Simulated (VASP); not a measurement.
Calculation: PBEsol GGA with spin-orbit coupling, VASP's PBE PAW potentials (set 64) (plane waves; VASP).

The input files of a VASP run:

### POSCAR
```
LuPt3
4.045790
  1.0000000000   0.0000000000   0.0000000000
  0.0000000000   1.0000000000   0.0000000000
  0.0000000000   0.0000000000   1.0000000000
Lu Pt
1 3
Cart
  0.0143420000  -0.0132860000   0.0208230000
 -0.0346830000   0.4990750000   0.5128160000
  0.4950630000   0.0094210000   0.4742010000
  0.5252780000   0.5047900000  -0.0078400000
```

File KPOINTS:
```
Automatic mesh
0
Gamma
5 5 5
0 0 0
```

INCAR:
```
SYSTEM = LuPt3
PREC = Accurate
ENCUT = 300
EDIFF = 1E-6
NELM = 100
ALGO = Normal
LREAL = .FALSE.
LASPH = .TRUE.
ISMEAR = -1
SIGMA = 0.136
GGA = PS
LMAXMIX = 6
LWAVE = .FALSE.
LCHARG = .FALSE.
ISIF = 2
LSORBIT = .TRUE.
LNONCOLLINEAR = .TRUE.
MAGMOM = 0.0 0.0 0.0 0.0 0.0 0.0 0.0 0.0 0.0 0.0 0.0 0.0
GGA_COMPAT = .FALSE.
LORBIT = 11
```

POTCAR, in this order: Lu_3 Pt (PBE.64 set). Program: vasp_ncl.

Output of the run:

### OSZICAR
```
       N       E                     dE             d eps       ncg     rms          rms(c)
DAV:   1     0.196165581373E+03    0.19617E+03   -0.13235E+04 22984   0.135E+03
DAV:   2    -0.152151022561E+02   -0.21138E+03   -0.20127E+03 21720   0.536E+02
DAV:   3    -0.325927388287E+02   -0.17378E+02   -0.16255E+02 22744   0.115E+02
DAV:   4    -0.335942447165E+02   -0.10015E+01   -0.96370E+00 20748   0.201E+01
DAV:   5    -0.336401048806E+02   -0.45860E-01   -0.43203E-01 19490   0.285E+00    0.452E+01
DAV:   6    -0.315279600068E+02    0.21121E+01   -0.15066E+01 20936   0.365E+01    0.176E+01
DAV:   7    -0.313391772978E+02    0.18878E+00   -0.13002E+00 21352   0.128E+01    0.117E+01
DAV:   8    -0.313071207838E+02    0.32057E-01   -0.79537E-02 22184   0.368E+00    0.483E+00
DAV:   9    -0.312988435736E+02    0.82772E-02   -0.25676E-02 17728   0.131E+00    0.701E-01
DAV:  10    -0.312983624607E+02    0.48111E-03   -0.43184E-03 22040   0.761E-01    0.222E-01
DAV:  11    -0.312982636561E+02    0.98805E-04   -0.67223E-04 21352   0.320E-01    0.133E-01
DAV:  12    -0.312982418124E+02    0.21844E-04   -0.11679E-04 16650   0.103E-01    0.201E-02
DAV:  13    -0.312982427669E+02   -0.95448E-06   -0.75170E-06 17632   0.312E-02
   1 F= -.31298243E+02 E0= -.31232411E+02  d E =-.131663E+00  mag=    -0.0000     0.0000    -0.0000
```

File OUTCAR:
```
------------------------ aborting loop because EDIFF is reached ----------------------------------------
  FORCE on cell =-STRESS in cart. coord.  units (eV):
  Direction    XX          YY          ZZ          XY          YZ          ZX
  --------------------------------------------------------------------------------------
  Total       -0.1849420     -1.4271802     -0.1713997      0.3021767      0.0347328     -0.3333738
  in kB       -4.4744147    -34.5286329     -4.1467757      7.3107444      0.8403107     -8.0655137
  external PRESSURE =     -14.3832745 kB  Pullay stress =       0.0000000 kB
  volume of cell :       66.22
      direct lattice vectors                 reciprocal lattice vectors
     4.045790000  0.000000000  0.000000000     0.247170516  0.000000000  0.000000000
     0.000000000  4.045790000  0.000000000     0.000000000  0.247170516  0.000000000
     0.000000000  0.000000000  4.045790000     0.000000000  0.000000000  0.247170516
 POSITION                                       TOTAL-FORCE (eV/Angst)
 -----------------------------------------------------------------------------------
      0.05802      3.99204      0.08425        -0.228509      0.551762     -1.039997
      3.90547      2.01915      2.07475         1.659741     -0.022967     -0.468233
      2.00292      0.03812      1.91852        -0.027840     -0.273133      1.285591
      2.12516      2.04227      4.01407        -1.403392     -0.255663      0.222639
 -----------------------------------------------------------------------------------
    total drift:                               -0.000283     -0.000153      0.000319
  FREE ENERGIE OF THE ION-ELECTRON SYSTEM (eV)
  ---------------------------------------------------
  free  energy   TOTEN  =       -31.2982427669 eV

  energy  without entropy=      -31.1665800932  energy(sigma->0) =      -31.23241143

 total charge

# of ion       s       p       d       tot
------------------------------------------
    1        0.493   6.806   1.281   8.580
    2        0.686   0.561   8.084   9.331
    3        0.681   0.548   8.091   9.320
    4        0.688   0.558   8.085   9.330
--------------------------------------------------
tot          2.546   8.473  25.541  36.560

 magnetization (x)

# of ion       s       p       d       tot
------------------------------------------
    1        0.000   0.000   0.000   0.000
    2       -0.000  -0.000   0.000  -0.000
    3        0.000   0.000  -0.000   0.000
    4       -0.000   0.000  -0.000  -0.000
--------------------------------------------------
tot         -0.000  -0.000   0.000  -0.000

 magnetization (y)

# of ion       s       p       d       tot
------------------------------------------
    1        0.000   0.000   0.000   0.000
    2        0.000   0.000   0.000   0.000
    3       -0.000  -0.000  -0.000  -0.000
    4       -0.000   0.000   0.000   0.000
--------------------------------------------------
tot         -0.000  -0.000   0.000   0.000

 magnetization (z)

# of ion       s       p       d       tot
------------------------------------------
    1       -0.000  -0.000  -0.000  -0.000
    2        0.000  -0.000   0.000   0.000
    3        0.000   0.000  -0.000   0.000
    4        0.000   0.000  -0.000   0.000
--------------------------------------------------
tot          0.000  -0.000  -0.000   0.000

 Ion:    1  E_soc:     -0.6825632

 Ion:    2  E_soc:     -0.6771945

 Ion:    3  E_soc:     -0.6660124

 Ion:    4  E_soc:     -0.6734625
```
(Selected blocks of OUTCAR.)

At this cut-off the stress carries a Pulay error, which pulls relaxed volumes low.

The structure comes from a computed database's LuPt3 entry; how it stands against other phases isn't given here. The cell was not relaxed at this level, atoms are displaced from their ideal sites. The k-mesh is coarse (spacing up to 0.31 per Å, 2π included), so the numbers may not be converged in it. The run is one of a series of settings (GGA_COMPAT = .FALSE., LNONCOLLINEAR = .TRUE., LSORBIT = .TRUE., MAGMOM = 0.0 0.0 0.0 0.0 0.0 0.0 0.0 0.0 0.0 0.0 0.0 0.0, program vasp_ncl against the base run), some of them coarse on purpose.
